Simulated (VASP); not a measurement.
Level of theory: PBE GGA, VASP's PBE PAW potentials (set 64) (plane waves; VASP 6.6.1).

The input files of a VASP run:

File KPOINTS:
```
Automatic mesh
0
Gamma
1 1 1
0 0 0
```

INCAR:
```
# general
SYSTEM  = Mo16Se32
PREC    = Normal
ENCUT   = 400
LREAL   = Auto
LASPH   = T
SYMPREC = 1E-4

# electronic loop
EDIFF   = 1E-6
NELM    = 100
NELMIN  = 4
ALGO    = Fast
LMAXMIX = 4

# smearing
ISMEAR  = 0
SIGMA   = 0.05

# functional
GGA     = PE

# output
LWAVE   = F
LCHARG  = F
LORBIT  = 11
LVHAR   = T
```

### POSCAR
```
Mo16Se32
17.6891330
  0.7502400149   0.0000000000   0.0000000000
 -0.3751200075   0.6497268871   0.0000000000
  0.0000000000   0.0000000000   1.0000000025
Mo Se
16 32
direct
  0.0000000000   0.0000000000   1.0000000000
  0.0000000000   0.2500000000   1.0000000000
  0.0000000000   0.5000000000   1.0000000000
  0.0000000000   0.7500000000   1.0000000000
  0.2500000000   0.0000000000   1.0000000000
  0.2500000000   0.2500000000   1.0000000000
  0.2500000000   0.5000000000   1.0000000000
  0.2500000000   0.7500000000   1.0000000000
  0.5000000000   0.0000000000   1.0000000000
  0.5000000000   0.2500000000   1.0000000000
  0.5000000000   0.5000000000   1.0000000000
  0.5000000000   0.7500000000   1.0000000000
  0.7500000000   0.0000000000   1.0000000000
  0.7500000000   0.2500000000   1.0000000000
  0.7500000000   0.5000000000   1.0000000000
  0.7500000000   0.7500000000   1.0000000000
  0.0833330000   0.1666670000   0.0942347577
  0.0833330000   0.1666670000   0.9057652423
  0.0833330000   0.4166670000   0.0942347577
  0.0833330000   0.4166670000   0.9057652423
  0.0833330000   0.6666670000   0.0942347577
  0.0833330000   0.6666670000   0.9057652423
  0.0833330000   0.9166670000   0.0942347577
  0.0833330000   0.9166670000   0.9057652423
  0.3333330000   0.1666670000   0.0942347577
  0.3333330000   0.1666670000   0.9057652423
  0.3333330000   0.4166670000   0.0942347577
  0.3333330000   0.4166670000   0.9057652423
  0.3333330000   0.6666670000   0.0942347577
  0.3333330000   0.6666670000   0.9057652423
  0.3333330000   0.9166670000   0.0942347577
  0.3333330000   0.9166670000   0.9057652423
  0.5833330000   0.1666670000   0.0942347577
  0.5833330000   0.1666670000   0.9057652423
  0.5833330000   0.4166670000   0.0942347577
  0.5833330000   0.4166670000   0.9057652423
  0.5833330000   0.6666670000   0.0942347577
  0.5833330000   0.6666670000   0.9057652423
  0.5833330000   0.9166670000   0.0942347577
  0.5833330000   0.9166670000   0.9057652423
  0.8333330000   0.1666670000   0.0942347577
  0.8333330000   0.1666670000   0.9057652423
  0.8333330000   0.4166670000   0.0942347577
  0.8333330000   0.4166670000   0.9057652423
  0.8333330000   0.6666670000   0.0942347577
  0.8333330000   0.6666670000   0.9057652423
  0.8333330000   0.9166670000   0.0942347577
  0.8333330000   0.9166670000   0.9057652423
```

POTCAR, in this order: Mo Se (PBE.64 set). Program: vasp_gam. Read from the step before: WAVECAR.

Q: What will the output report for the largest plane-wave count, number of space-group operations, FFT grid (NGX, NGY, NGZ)?

A: 
```
Property                                      Result
--------------------------------------  ------------
largest plane-wave count                       24491
number of space-group operations                  12
FFT grid (NGX, NGY, NGZ)                70 × 70 × 90
```

The cell is a supercell, built from a database entry that may be metastable or hypothetical.
